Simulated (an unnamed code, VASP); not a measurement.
## Cross-check of WS2 between VASP and the unnamed code

One calculation is typed for both programs; each brings its own data sets. How far apart do they land? The cell is taken from a series of runs on this material, whose earlier steps may have relaxed, scaled, displaced or heated it; both programs get it as it stands.

Method: plane waves, with VASP 6.6.1 beside it; PBEsol, in the unnamed code.

## 1. Starting point

The cell holds 3 atoms: 1 W and 2 S. Its edges and angles: a = 3.144 Å, b = 3.192 Å, c = 29.504 Å, α = 90.0°, β = 90.0°, γ = 119.5°. Vacuum lies along c.

As a file:

```xyz
3
Lattice="3.1443 0.0000 0.0000 -1.5722 2.7775 0.0000 0.0000 0.0000 29.5040" Properties=species:S:1:pos:R:3
W     0.0000    0.0000   10.0000
S     0.0000    1.8376   11.5725
S     1.5722    0.9399    8.4275
```

## 2. VASP: zone-centre phonons, PBEsol, pair 1

Second derivatives magnify differences that forces hide, and they need a tight electronic threshold.

Lines of VASP's logs that name or quote its potential files are left out.

The input, INCAR:

```
SYSTEM = WS2
PREC = Accurate
ENCUT = 600
EDIFF = 1E-08
NELM = 120
ISMEAR = 1
SIGMA = 0.2
LREAL = .FALSE.
ALGO = Normal
GGA = PS
NBANDS = 15
LASPH = .TRUE.
LORBIT = 11
LWAVE = .FALSE.
LCHARG = .FALSE.
ISIF = 2
IBRION = 8
GGA_COMPAT = .FALSE.
NELMDL = -8
KPAR = 2
```

The input, POSCAR:

```
WS2
1.0
    3.1443413190      0.0000000000      0.0000000000
   -1.5721706595      2.7775410497      0.0000000000
    0.0000000000      0.0000000000     29.5040000000
W S
1 2
Direct
    0.0000000000      0.0000000000      0.3389370933
    0.3307987812      0.6615975624      0.3922363594
    0.6692012188      0.3384024376      0.2856378272
```

The input, KPOINTS:

```
Automatic mesh
0
Gamma
15 15 1
0 0 0
```

The projector-augmented-wave data sets are W and S (PBE family, release 64).

The run is started by

```console
$ mpirun -np 2 vasp_std
```

Numbers of over 12 decimals in the logs are rounded to 6 here.

Output:

```text
[banner, memory and clock lines left out]
running    2 mpi-ranks, on    1 nodes
 distrk:  each k-point on    1 cores,    2 groups
 distr:  one band on    1 cores,    1 groups

 POSCAR found type information on POSCAR W S
 POSCAR found :  2 types and       3 ions
|                                                                             |
|               ----> ADVICE to this user running VASP <----                  |
|                                                                             |
|     You enforced a specific xc type in the INCAR file but a different       |
|     [... a line on the potential file left out ...]
|     I HOPE YOU KNOW WHAT YOU ARE DOING!                                     |
|                                                                             |

 LDA part: xc-table for (Slater+PW92), standard interpolation
 POSCAR, INCAR and KPOINTS ok, starting setup
 FFT: planning ... GRIDC
 FFT: planning ... GRID_SOFT
 FFT: planning ... GRID
 WAVECAR not read
 entering main loop
       N       E                     dE             d eps       ncg     rms          rms(c)
DAV:   1     0.144362800051E+03    0.14436E+03   -0.61352E+03  1920   0.945E+02
DAV:   2    -0.640348559452E+01   -0.15077E+03   -0.14088E+03  3379   0.168E+02
DAV:   3    -0.254252107530E+02   -0.19022E+02   -0.18822E+02  2711   0.743E+01
DAV:   4    -0.258417003669E+02   -0.41649E+00   -0.41379E+00  2640   0.136E+01
DAV:   5    -0.258512712839E+02   -0.95709E-02   -0.95679E-02  2690   0.199E+00
DAV:   6    -0.258516501310E+02   -0.37885E-03   -0.37883E-03  2719   0.403E-01
DAV:   7    -0.258516643793E+02   -0.14248E-04   -0.14248E-04  2769   0.726E-02
DAV:   8    -0.258516650627E+02   -0.68332E-06   -0.68313E-06  2712   0.155E-02    0.273E+01
DAV:   9    -0.246578575183E+02    0.11938E+01   -0.37309E+00  2957   0.140E+01    0.121E+01
DAV:  10    -0.245569355163E+02    0.10092E+00   -0.19223E+00  2407   0.106E+01    0.655E+00
DAV:  11    -0.243842345563E+02    0.17270E+00   -0.30018E-01  2415   0.477E+00    0.997E-01
DAV:  12    -0.243846294947E+02   -0.39494E-03   -0.53962E-02  2720   0.155E+00    0.421E-01
DAV:  13    -0.243825328901E+02    0.20966E-02   -0.77424E-03  2580   0.668E-01    0.197E-01
DAV:  14    -0.243824608147E+02    0.72075E-04   -0.82211E-04  2578   0.227E-01    0.711E-02
[...]
DAV:  24    -0.243826690998E+02   -0.49481E-05   -0.19576E-07  2448   0.141E-03    0.376E-04
DAV:  25    -0.243826704189E+02   -0.13191E-05   -0.18245E-08  2308   0.599E-04    0.182E-04
DAV:  26    -0.243826713172E+02   -0.89826E-06   -0.16393E-08  2000   0.455E-04    0.162E-04
DAV:  27    -0.243826715801E+02   -0.26299E-06   -0.24836E-09  2130   0.255E-04    0.125E-04
DAV:  28    -0.243826716010E+02   -0.20827E-07    0.58177E-10  2115   0.120E-04    0.118E-04
DAV:  29    -0.243826716397E+02   -0.38713E-07    0.64418E-10  1737   0.684E-05    0.328E-05
DAV:  30    -0.243826716554E+02   -0.15703E-07    0.72856E-10  1863   0.531E-05    0.158E-05
DAV:  31    -0.243826716591E+02   -0.37314E-08    0.81794E-10  1576   0.296E-05
   1 F= -.24382672E+02 E0= -.24382594E+02  d E =-.234467E-03
 Linear response reoptimize wavefunctions to high precision
DAV:   1    -0.243826716597E+02   -0.55047E-09    0.83819E-10  1926   0.120E-05
DAV:   2    -0.243826716596E+02    0.76398E-10    0.84359E-10  1646   0.582E-06
 Linear response DOF=           6
 Linear response progress:
  Degree of freedom:   1/  6
       N       E                     dE             d eps       ncg     rms          rms(c)
RMM:   1    -0.112504410479E+00   -0.11250E+00   -0.97924E-02  3630   0.181E+00
RMM:   2    -0.109404440236E+00    0.31000E-02   -0.36184E-03  3079   0.378E-01    0.135E-01
RMM:   3    -0.108943120977E+00    0.46132E-03   -0.30820E-04  3094   0.941E-02    0.762E-02
RMM:   4    -0.108826937914E+00    0.11618E-03   -0.28542E-04  3085   0.102E-01    0.111E-02
RMM:   5    -0.108846628986E+00   -0.19691E-04   -0.68361E-06  3402   0.150E-02    0.439E-03
RMM:   6    -0.108853678738E+00   -0.70498E-05    0.96722E-07  3338   0.386E-03    0.115E-03
RMM:   7    -0.108855808196E+00   -0.21295E-05   -0.16121E-07  3429   0.106E-03    0.399E-04
RMM:   8    -0.108855409809E+00    0.39839E-06    0.97194E-08  3453   0.632E-04    0.973E-05
RMM:   9    -0.108855259229E+00    0.15058E-06   -0.13660E-07  3511   0.185E-04    0.511E-05
RMM:  10    -0.108855084395E+00    0.17483E-06   -0.11048E-08  3451   0.747E-05    0.773E-06
RMM:  11    -0.108855095811E+00   -0.11416E-07   -0.63021E-08  3661   0.206E-05    0.357E-06
RMM:  12    -0.108855113416E+00   -0.17605E-07    0.13513E-09  3387   0.152E-05    0.102E-06
RMM:  13    -0.108855115916E+00   -0.25004E-08    0.16459E-09  3337   0.851E-06    0.740E-07
 first order change of Fermi-energy  -0.22843E-02
 force on displaced ion       1 direction 1 : -10.001   0.000   0.000
 Linear response progress:
  Degree of freedom:   2/  6
       N       E                     dE             d eps       ncg     rms          rms(c)
RMM:   1    -0.112249235133E+00   -0.11225E+00   -0.96866E-02  3645   0.181E+00
RMM:   2    -0.109181162739E+00    0.30681E-02   -0.35503E-03  3101   0.385E-01    0.134E-01
RMM:   3    -0.108778439390E+00    0.40272E-03   -0.28747E-04  3117   0.920E-02    0.762E-02
RMM:   4    -0.108698298439E+00    0.80141E-04   -0.26540E-04  3117   0.983E-02    0.110E-02
[...]
RMM:   1    -0.167606187060E+00   -0.16761E+00   -0.12134E-01  4216   0.203E+00
RMM:   2    -0.155754148660E+00    0.11852E-01   -0.72463E-03  3043   0.574E-01    0.211E-01
RMM:   3    -0.154972487109E+00    0.78166E-03   -0.63533E-04  3274   0.146E-01    0.122E-01
RMM:   4    -0.154849018844E+00    0.12347E-03   -0.55501E-04  3184   0.129E-01    0.352E-02
RMM:   5    -0.154933537902E+00   -0.84519E-04   -0.23144E-05  3355   0.273E-02    0.175E-02
RMM:   6    -0.154994104256E+00   -0.60566E-04   -0.76387E-06  3292   0.152E-02    0.643E-03
RMM:   7    -0.154976034438E+00    0.18070E-04   -0.48673E-07  3363   0.434E-03    0.224E-03
RMM:   8    -0.154977849375E+00   -0.18149E-05   -0.40331E-08  3392   0.108E-03    0.691E-04
RMM:   9    -0.154976802914E+00    0.10465E-05   -0.13918E-08  3452   0.490E-04    0.183E-04
RMM:  10    -0.154976410066E+00    0.39285E-06    0.12709E-08  3476   0.156E-04    0.985E-05
RMM:  11    -0.154976191225E+00    0.21884E-06    0.29661E-08  3385   0.245E-04    0.471E-05
RMM:  12    -0.154976182598E+00    0.86267E-08    0.76323E-08  3605   0.861E-05    0.321E-05
 first order change of Fermi-energy   0.74777E-03
 force on displaced ion       1 direction 3 :  -0.000   0.488 -26.079
 Linear response progress:
  Degree of freedom:   4/  6
       N       E                     dE             d eps       ncg     rms          rms(c)
RMM:   1    -0.930180851311E-01   -0.93018E-01    0.49870E-03  8098   0.207E+00
RMM:   2    -0.922849323216E-01    0.73315E-03   -0.23530E-03  5552   0.380E-01    0.125E-01
RMM:   3    -0.925377228467E-01   -0.25279E-03   -0.16235E-04  5512   0.738E-02    0.704E-02
RMM:   4    -0.928562526380E-01   -0.31853E-03   -0.91811E-05  5693   0.504E-02    0.131E-02
RMM:   5    -0.927986839800E-01    0.57569E-04   -0.59036E-06  6055   0.126E-02    0.486E-03
RMM:   6    -0.927799657399E-01    0.18718E-04    0.14890E-07  6071   0.354E-03    0.262E-03
RMM:   7    -0.927822925397E-01   -0.23268E-05   -0.24591E-07  6214   0.777E-04    0.187E-03
RMM:   8    -0.927890510266E-01   -0.67585E-05    0.15991E-07  5864   0.102E-03    0.386E-04
RMM:   9    -0.927887552284E-01    0.29580E-06    0.10870E-07  6344   0.238E-04    0.220E-04
RMM:  10    -0.927881755275E-01    0.57970E-06    0.52509E-08  6211   0.850E-05    0.544E-05
RMM:  11    -0.927881243097E-01    0.51218E-07   -0.18465E-08  6367   0.520E-05    0.600E-06
RMM:  12    -0.927881238022E-01    0.50746E-09   -0.63502E-08  6493   0.322E-05    0.284E-06
 first order change of Fermi-energy   0.10050E-02
 force on displaced ion       2 direction 1 :  -6.984  -0.015  -0.010
 Linear response progress:
  Degree of freedom:   5/  6
       N       E                     dE             d eps       ncg     rms          rms(c)
RMM:   1    -0.942793772121E-01   -0.94279E-01    0.32928E-03  4575   0.208E+00
RMM:   2    -0.931752458543E-01    0.11041E-02   -0.24710E-03  3138   0.386E-01    0.128E-01
RMM:   3    -0.934261728140E-01   -0.25093E-03   -0.17937E-04  3121   0.761E-02    0.724E-02
RMM:   4    -0.937463365993E-01   -0.32016E-03   -0.10823E-04  3222   0.518E-02    0.140E-02
RMM:   5    -0.936990505869E-01    0.47286E-04    0.26262E-06  3441   0.133E-02    0.730E-03
RMM:   6    -0.936686793374E-01    0.30371E-04   -0.40018E-06  3370   0.590E-03    0.271E-03
RMM:   7    -0.936685940560E-01    0.85281E-07    0.44172E-07  3505   0.111E-03    0.198E-03
RMM:   8    -0.936785474629E-01   -0.99534E-05   -0.42146E-08  3205   0.127E-03    0.535E-04
RMM:   9    -0.936784349386E-01    0.11252E-06    0.70858E-07  3545   0.341E-04    0.213E-04
RMM:  10    -0.936781370102E-01    0.29793E-06   -0.49583E-08  3607   0.717E-05    0.133E-04
RMM:  11    -0.936775161503E-01    0.62086E-06   -0.48489E-09  3445   0.919E-05    0.330E-05
RMM:  12    -0.936775415585E-01   -0.25408E-07   -0.58695E-08  3654   0.322E-05    0.151E-05
RMM:  13    -0.936774707704E-01    0.70788E-07    0.27966E-08  3523   0.290E-05    0.595E-06
RMM:  14    -0.936774632595E-01    0.75109E-08    0.34292E-09  3610   0.187E-05    0.424E-06
 first order change of Fermi-energy   0.12600E-01
 force on displaced ion       2 direction 2 :  -0.000  -6.803   0.169
 Linear response progress:
  Degree of freedom:   6/  6
       N       E                     dE             d eps       ncg     rms          rms(c)
RMM:   1    -0.160582378233E+00   -0.16058E+00    0.21437E-02  4624   0.217E+00
RMM:   2    -0.157518789767E+00    0.30636E-02   -0.34852E-03  3120   0.441E-01    0.351E-01
RMM:   3    -0.157507951807E+00    0.10838E-04   -0.43260E-04  3261   0.125E-01    0.247E-01
RMM:   4    -0.157768750103E+00   -0.26080E-03   -0.37490E-04  3212   0.922E-02    0.618E-02
RMM:   5    -0.157690412437E+00    0.78338E-04   -0.16371E-04  3194   0.627E-02    0.225E-02
RMM:   6    -0.157668553185E+00    0.21859E-04   -0.51143E-06  3347   0.143E-02    0.545E-03
RMM:   7    -0.157663287375E+00    0.52658E-05    0.27359E-07  3462   0.305E-03    0.326E-03
RMM:   8    -0.157665292350E+00   -0.20050E-05    0.59051E-07  3457   0.826E-04    0.181E-03
RMM:   9    -0.157668646842E+00   -0.33545E-05    0.57028E-07  3423   0.689E-04    0.234E-04
RMM:  10    -0.157668436893E+00    0.20995E-06    0.61448E-07  3522   0.206E-04    0.172E-04
RMM:  11    -0.157668621947E+00   -0.18505E-06    0.47608E-07  3511   0.161E-04    0.506E-05
RMM:  12    -0.157668893320E+00   -0.27137E-06    0.39518E-07  3530   0.609E-05    0.251E-05
RMM:  13    -0.157669662559E+00   -0.76924E-06    0.61913E-07  3674   0.138E-04    0.191E-05
RMM:  14    -0.157669804777E+00   -0.14222E-06    0.57834E-07  3754   0.506E-05    0.131E-05
RMM:  15    -0.157669986689E+00   -0.18191E-06    0.55269E-07  3725   0.544E-05    0.968E-06
RMM:  16    -0.157669971730E+00    0.14960E-07    0.62734E-07  3792   0.331E-05    0.319E-06
RMM:  17    -0.157669954009E+00    0.17720E-07    0.54824E-07  3664   0.225E-05    0.155E-06
RMM:  18    -0.157669950262E+00    0.37477E-08    0.53938E-07  3445   0.186E-05    0.119E-06
RMM:  19    -0.157669951816E+00   -0.15543E-08    0.55557E-07  3279   0.164E-05    0.802E-07
RMM:  20    -0.157669951488E+00    0.32778E-09    0.56502E-07  2988   0.150E-05    0.340E-07
RMM:  21    -0.157669950962E+00    0.52647E-09    0.55557E-07  2735   0.141E-05    0.251E-07
RMM:  22    -0.157669951790E+00   -0.82809E-09    0.56721E-07  2915   0.143E-05    0.110E-07
RMM:  23    -0.157669951294E+00    0.49597E-09    0.55225E-07  2478   0.138E-05    0.819E-08
 first order change of Fermi-energy  -0.48652E+00
 force on displaced ion       2 direction 3 :  -0.000   0.118 -14.755
 Linear response finished
```

OUTCAR, selected parts (step 2):

```text
ion  position               nearest neighbor table
   1  0.000  0.000  0.339-   3 2.41   3 2.41   2 2.41   2 2.41   3 2.42   2 2.42
   2  0.331  0.662  0.392-   1 2.41   1 2.41   1 2.42
   3  0.669  0.338  0.286-   1 2.41   1 2.41   1 2.42

  LATTYP: Found a base centered orthorhombic cell.
 ALAT       =     3.1443413190
 B/A-ratio  =     1.7666918238
 C/A-ratio  =     9.3832052588

 Subroutine GETGRP returns: Found  4 space group operations
 (whereof  2 operations were pure point group operations)

The static configuration has the point symmetry C_1h.
 The point group associated with its full space group is C_2h.

 Found     64 irreducible k-points:

   k-points           NKPTS =     64   k-points in BZ     NKDIM =     64   number of bands    NBANDS=     15

   dimension x,y,z NGX =    28 NGY =   28 NGZ =  240
   dimension x,y,z NGXF=    56 NGYF=   56 NGZF=  480

   ENCUT  =  600.0 eV  44.10 Ry    6.64 a.u.   6.28  6.37 58.93*2*pi/ulx,y,z

   NELECT =      18.0000    total number of electrons

 k-points in reciprocal lattice and weights: Automatic mesh
   0.00000000  0.00000000  0.00000000       0.004
   0.06666667  0.00000000  0.00000000       0.018
   0.13333333  0.00000000  0.00000000       0.018
   0.20000000  0.00000000  0.00000000       0.018
   0.26666667  0.00000000  0.00000000       0.018
   0.33333333  0.00000000  0.00000000       0.018
   0.40000000  0.00000000  0.00000000       0.018
   0.46666667  0.00000000  0.00000000       0.018
   0.00000000  0.06666667  0.00000000       0.009
[...]
0.00000000  0.46666667  0.00000000       0.009
   0.06666667  0.46666667  0.00000000       0.009

 average (electrostatic) potential at core
       1 -48.8176       2 -94.8055       3 -94.8055

  Total       -0.0615541     -1.2102193     -0.0699690      0.0000000      0.0043173      0.0000000
  in kB       -0.3827334     -7.5249494     -0.4350558      0.0000000      0.0268443      0.0000000
  external PRESSURE =      -2.7809129 kB  Pullay stress =       0.0000000 kB

  energy-cutoff  :      600.00
  volume of cell :      257.67
      direct lattice vectors                 reciprocal lattice vectors
     3.144341319  0.000000000  0.000000000     0.318031632  0.180015341  0.000000000
    -1.572170660  2.777541050  0.000000000     0.000000000  0.360030683  0.000000000
     0.000000000  0.000000000 29.504000000     0.000000000  0.000000000  0.033893709

 POSITION                                       TOTAL-FORCE (eV/Angst)
 -----------------------------------------------------------------------------------
      0.00000      0.00000     10.00000         0.000000      0.000000      0.000000
      0.00000      1.83761     11.57254         0.000000      0.001372     -0.019740
      1.57217      0.93993      8.42746        -0.000000     -0.001372      0.019740
 -----------------------------------------------------------------------------------
    total drift:                                0.000000      0.000000     -0.000009

 Eigenvectors and eigenvalues of the dynamical matrix
 ----------------------------------------------------

   1 f  =   11.582021 THz    72.771983 2PiTHz  386.334631 cm-1    47.899368 meV
             X         Y         Z           dx          dy          dz
      0.000000  0.000000 10.000000    -0.000000    0.014513   -0.508305
      0.000000  1.837614 11.572542    -0.000000   -0.018160    0.608587
      1.572171  0.939927  8.427458     0.000000   -0.018160    0.608587

   2 f  =   11.203345 THz    70.392695 2PiTHz  373.703378 cm-1    46.333293 meV
             X         Y         Z           dx          dy          dz
      0.000000  0.000000 10.000000    -0.000000    0.000000   -0.000000
      0.000000  1.837614 11.572542    -0.000000   -0.003892    0.707096
      1.572171  0.939927  8.427458     0.000000    0.003892   -0.707096

   3 f  =    8.272367 THz    51.976815 2PiTHz  275.936461 cm-1    34.211746 meV
             X         Y         Z           dx          dy          dz
      0.000000  0.000000 10.000000     0.000000   -0.000000    0.000000
      0.000000  1.837614 11.572542    -0.707107   -0.000000   -0.000000
      1.572171  0.939927  8.427458     0.707107    0.000000    0.000000

   4 f  =    8.207756 THz    51.570855 2PiTHz  273.781287 cm-1    33.944538 meV
             X         Y         Z           dx          dy          dz
      0.000000  0.000000 10.000000     0.000000   -0.000000   -0.000000
      0.000000  1.837614 11.572542    -0.000000    0.707096    0.003892
      1.572171  0.939927  8.427458     0.000000   -0.707096   -0.003892

   5 f  =    7.163555 THz    45.009942 2PiTHz  238.950466 cm-1    29.626069 meV
             X         Y         Z           dx          dy          dz
      0.000000  0.000000 10.000000     0.508991    0.000000   -0.000000
      0.000000  1.837614 11.572542    -0.608657   -0.000000    0.000000
      1.572171  0.939927  8.427458    -0.608657   -0.000000   -0.000000

   6 f  =    6.977501 THz    43.840935 2PiTHz  232.744396 cm-1    28.856614 meV
             X         Y         Z           dx          dy          dz
      0.000000  0.000000 10.000000     0.000000   -0.504615   -0.013902
      0.000000  1.837614 11.572542    -0.000000    0.610120    0.018417
      1.572171  0.939927  8.427458    -0.000000    0.610120    0.018417

   7 f/i=    0.002026 THz     0.012732 2PiTHz    0.067591 cm-1     0.008380 meV
             X         Y         Z           dx          dy          dz
      0.000000  0.000000 10.000000     0.000000   -0.234407    0.828596
      0.000000  1.837614 11.572542     0.000000   -0.097937    0.345903
      1.572171  0.939927  8.427458     0.000000   -0.097937    0.345903

   8 f/i=    0.003735 THz     0.023466 2PiTHz    0.124577 cm-1     0.015446 meV
             X         Y         Z           dx          dy          dz
      0.000000  0.000000 10.000000     0.860772    0.000000   -0.000000
      0.000000  1.837614 11.572542     0.359911    0.000000   -0.000000
      1.572171  0.939927  8.427458     0.359911    0.000000   -0.000000

   9 f/i=    0.031897 THz     0.200416 2PiTHz    1.063978 cm-1     0.131916 meV
             X         Y         Z           dx          dy          dz
      0.000000  0.000000 10.000000     0.000000   -0.830787   -0.234225
      0.000000  1.837614 11.572542     0.000000   -0.343267   -0.098151
      1.572171  0.939927  8.427458     0.000000   -0.343267   -0.098151

 ELASTIC MODULI CONTR FROM IONIC RELAXATION (kBar)
 Direction    XX          YY          ZZ          XY          YZ          ZX
 --------------------------------------------------------------------------------
 XX        -229.1832   -118.2680   -295.2603      0.0000    126.7247     -0.0000
 YY        -118.2680   -225.3466   -296.9530      0.0000   -118.7458     -0.0000
 ZZ        -295.2603   -296.9530   -507.6148      0.0000      1.2297     -0.0000
 XY           0.0000      0.0000      0.0000    -54.8988     -0.0000    116.2811
 YZ         126.7247   -118.7458      1.2297     -0.0000   -276.4297      0.0000
 ZX          -0.0000     -0.0000     -0.0000    116.2811      0.0000   -246.2946
 --------------------------------------------------------------------------------
```

This run has no spin polarisation, so a moment on W, if there is one, isn't seen. The data set W keeps the semicore shell frozen, which is cheaper and a little less accurate.

(Continued in part 2 of 2.)

[Lines on the potential files, build, host, timing and source positions are cut from VASP's logs without a mark.]

[Logs are printed without paths, hosts, clocks, repeated set-up lines and the standing remarks that a program may print on its own settings, such as how far it seeks lower states.]

[Hosts, paths, dates, database ids (printed as entryN), source tags and the programs' standing remarks are cut or masked in the printed files.]

[VASP runs that did not converge can be left out without a line of their own.]
